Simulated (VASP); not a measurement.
Data:

```
MnSb
1.0
    2.13387    -3.69596     0.00000
    2.13387     3.69596     0.00000
    0.00000     0.00000     5.82244
Mn Sb
2 2
Cartesian
  0.00000   0.00000   2.91122
  0.00000   0.00000   0.00000
  2.13387   1.23199   1.45561
  2.13387  -1.23199   4.36683
```
Starting moments (μB, in the order of the record's atoms Mn Mn Sb Sb): -3.4 -3.4 0.1 0.1.

The numbers are results of vdW-DF2, VASP's PBE PAW potentials (set 64) (plane waves; VASP), not measurements. Numerical set-up: 520 eV cut-off, 9×9×6 Γ-centred mesh, tetrahedra with Blöchl corrections, potentials Mn_pv Sb.

Unless said otherwise, spin-orbit coupling is left out, though it shifts the bands of the heavy elements here.

Q: Tabulate the total density of states (states/eV per cell) against energy (eV; zero at the valence-band maximum or, without a gap, the Fermi level).

A: 
(E (eV), DOS (states/eV)): (-9.93, 1.19); (-9.36, 2.63); (-8.79, 2.38); (-8.21, 0.00); (-7.64, 0.00); (-7.18, 0.00); (-6.61, 0.00); (-6.04, 0.00); (-5.46, 0.00); (-4.89, 0.96); (-4.32, 2.79); (-3.74, 2.47); (-3.29, 4.14); (-2.71, 7.59); (-2.14, 9.64); (-1.57, 4.48); (-0.99, 2.58); (-0.42, 2.52); (0.15, 2.17); (0.73, 7.99); (1.30, 6.10); (1.76, 4.15); (2.33, 2.95); (2.90, 1.43); (3.48, 0.75)
Within 2 eV below the Fermi level the largest weight inside VASP's projection spheres is Mn d, then Sb p.

The compound is MnSb in the NiAs type structure. It was relaxed first, which changed the volume by +7 %.
